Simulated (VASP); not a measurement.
Output of a VASP run:

OUTCAR:
```
 ion  position               nearest neighbor table
   1  0.000  0.000  0.000-   2 2.87   2 2.87   2 2.87   2 2.87   2 2.87   2 2.87   2 2.87   2 2.87
  LATTYP: Found a simple tetragonal cell.
 ALAT       =     3.0613900000
 C/A-ratio  =     1.2330248678
 Subroutine PRICEL returns:
 Original cell was already a primitive cell.
 Subroutine GETGRP returns: Found 16 space group operations
The static configuration has the point symmetry D_4h.
The dynamic configuration has the point symmetry D_4h.
 Subroutine INISYM returns: Found 16 space group operations
 Subroutine IBZKPT returns following result:
 Found    105 irreducible k-points:

 Following reciprocal coordinates:
            Coordinates               Weight
  0.000000  0.000000  0.000000      1.000000
  0.090909  0.000000  0.000000      4.000000
  0.181818  0.000000  0.000000      4.000000
  0.272727  0.000000  0.000000      4.000000
  0.363636  0.000000  0.000000      4.000000
  0.454545  0.000000  0.000000      4.000000
  0.090909  0.090909  0.000000      4.000000
  0.181818  0.090909  0.000000      8.000000
  0.272727  0.090909  0.000000      8.000000
  0.363636  0.090909  0.000000      8.000000
  0.454545  0.090909  0.000000      8.000000
  0.181818  0.181818  0.000000      4.000000
  0.272727  0.181818  0.000000      8.000000
  0.363636  0.181818  0.000000      8.000000
  0.454545  0.181818  0.000000      8.000000
  0.272727  0.272727  0.000000      4.000000
  0.363636  0.272727  0.000000      8.000000
  0.454545  0.272727  0.000000      8.000000
  0.363636  0.363636  0.000000      4.000000
  0.454545  0.363636  0.000000      8.000000
  0.454545  0.454545  0.000000      4.000000
  0.000000  0.000000  0.111111      2.000000
  0.090909  0.000000  0.111111      8.000000
  0.181818  0.000000  0.111111      8.000000
  0.272727  0.000000  0.111111      8.000000
  0.363636  0.000000  0.111111      8.000000
  0.454545  0.000000  0.111111      8.000000
  0.090909  0.090909  0.111111      8.000000
  0.181818  0.090909  0.111111     16.000000
  0.272727  0.090909  0.111111     16.000000
  0.363636  0.090909  0.111111     16.000000
  0.454545  0.090909  0.111111     16.000000
  0.181818  0.181818  0.111111      8.000000
  0.272727  0.181818  0.111111     16.000000
  0.363636  0.181818  0.111111     16.000000
  0.454545  0.181818  0.111111     16.000000
  0.272727  0.272727  0.111111      8.000000
  0.363636  0.272727  0.111111     16.000000
  0.454545  0.272727  0.111111     16.000000
  0.363636  0.363636  0.111111      8.000000
   k-points           NKPTS =    105   k-points in BZ     NKDIM =    105   number of bands    NBANDS=     15
   number of dos      NEDOS =    301   number of ions     NIONS =      2
   total plane-waves  NPLWV =  11200
   dimension x,y,z NGX =    20 NGY =   20 NGZ =   28
   dimension x,y,z NGXF=    40 NGYF=   40 NGZF=   56
   ions per type =               1   1
   PREC   = accura    normal or accurate (medium, high low for compatibility)
   ISTART =      0    job   : 0-new  1-cont  2-samecut
   ICHARG =      2    charge: 1-file 2-atom 10-const
   ISPIN  =      1    spin polarized calculation?
   LNONCOLLINEAR =      F non collinear calculations
   LSORBIT =      F    spin-orbit coupling
   INIWAV =      1    electr: 0-lowe 1-rand  2-diag
   ENCUT  =  400.0 eV  29.40 Ry    5.42 a.u.   4.99  4.99  6.16*2*pi/ulx,y,z
   NELM   =    100;   NELMIN=  2; NELMDL= -5     # of ELM steps
   EDIFF  = 0.1E-05   stopping-criterion for ELM
   LREAL  =      F    real-space projection
   NLSPLINE    = F    spline interpolate recip. space projectors
   LMAXMIX     =    6 max onsite mixed and CHGCAR
   VOSKOWN=      0    Vosko Wilk Nusair interpolation
   EDIFFG = 0.1E-04   stopping-criterion for IOM
   NSW    =      0    number of steps for IOM
   NBLOCK =      1;   KBLOCK =      1    inner block; outer block
   IBRION =     -1    ionic relax: 0-MD 1-quasi-New 2-CG
...
```

OSZICAR:
```
       N       E                     dE             d eps       ncg     rms          rms(c)
DAV:   1     0.124909722091E+03    0.12491E+03   -0.10421E+04  3253   0.118E+03
DAV:   2    -0.389050434609E+01   -0.12880E+03   -0.12359E+03  3402   0.302E+02
DAV:   3    -0.601758187069E+01   -0.21271E+01   -0.21233E+01  3864   0.459E+01
DAV:   4    -0.602504681274E+01   -0.74649E-02   -0.74647E-02  3640   0.232E+00
DAV:   5    -0.602514085000E+01   -0.94037E-04   -0.94038E-04  3955   0.289E-01    0.837E+00
DAV:   6    -0.574279761522E+01    0.28234E+00   -0.82681E-01  3655   0.154E+01    0.691E+00
DAV:   7    -0.571221608184E+01    0.30582E-01   -0.20322E-01  3255   0.475E+00    0.329E+00
DAV:   8    -0.570223046912E+01    0.99856E-02   -0.33610E-02  3640   0.245E+00    0.111E+00
DAV:   9    -0.570140195090E+01    0.82852E-03   -0.58582E-03  3388   0.119E+00    0.115E-01
DAV:  10    -0.570139033114E+01    0.11620E-04   -0.16566E-04  3676   0.113E-01    0.563E-02
DAV:  11    -0.570140094204E+01   -0.10611E-04   -0.27290E-05  3514   0.630E-02    0.543E-03
DAV:  12    -0.570140084477E+01    0.97272E-07   -0.17832E-06  2446   0.203E-02
   1 F= -.57014008E+01 E0= -.57012270E+01  d E =-.521483E-03
```

### OUTCAR
```
------------------------ aborting loop because EDIFF is reached ----------------------------------------
  FORCE on cell =-STRESS in cart. coord.  units (eV):
  Direction    XX          YY          ZZ          XY          YZ          ZX
  --------------------------------------------------------------------------------------
  Total        0.5582820      0.5582820      0.6807080      0.0000000      0.0000000     -0.0000000
  in kB       25.2834554     25.2834554     30.8278792      0.0000000      0.0000000     -0.0000000
  external PRESSURE =      27.1315966 kB  Pullay stress =       0.0000000 kB
  volume of cell :       35.38
      direct lattice vectors                 reciprocal lattice vectors
     3.061390000  0.000000000  0.000000000     0.326649006  0.000000000  0.000000000
     0.000000000  3.061390000  0.000000000     0.000000000  0.326649006  0.000000000
     0.000000000  0.000000000  3.774770000     0.000000000  0.000000000  0.264916803
 POSITION                                       TOTAL-FORCE (eV/Angst)
 -----------------------------------------------------------------------------------
      0.00000      0.00000      0.00000         0.000000      0.000000      0.000000
      1.53069      1.53069      1.88739         0.000000      0.000000      0.000000
 -----------------------------------------------------------------------------------
    total drift:                               -0.000000      0.000000      0.000000
  FREE ENERGIE OF THE ION-ELECTRON SYSTEM (eV)
  ---------------------------------------------------
  free  energy   TOTEN  =        -5.7014008448 eV

  energy  without entropy=       -5.7008793618  energy(sigma->0) =       -5.70122702
```
(Selected blocks of OUTCAR.)

### POSCAR
```
HgPd
1
    3.0613900000     0.0000000000     0.0000000000
    0.0000000000     3.0613900000     0.0000000000
    0.0000000000     0.0000000000     3.7747700000
Hg Pd
1 1
Direct
  0.0000000000   0.0000000000   0.0000000000
  0.5000000000   0.5000000000   0.5000000000
```

Reconstruct the remaining input files.

This is not unique; one that fits is the input of the run itself, PBE GGA, plane waves, VASP's PBE PAW potentials (set 64).

File KPOINTS:
```
Regular mesh
0
Gamma
 11 11 9
0 0 0
```

### INCAR
```
! general
SYSTEM =HgPd
PREC   =Accurate
ENCUT  =400
LREAL  =.FALSE.
LASPH  =.TRUE.

! electronic loop
EDIFF  =1E-6
NELM   =100
ALGO   =Normal
LMAXMIX=6

! smearing
ISMEAR =1
SIGMA  =0.1

! functional
GGA    =PE

! ions
ISIF   =2

! output
LWAVE  =.FALSE.
LCHARG =.FALSE.
```

POTCAR, in this order: Hg Pd (PBE.64 set). Program: vasp_std.

The structure comes from a computed database's HgPd entry (P4/mmm); how it stands against other phases isn't given here. The cell was not relaxed at this level.
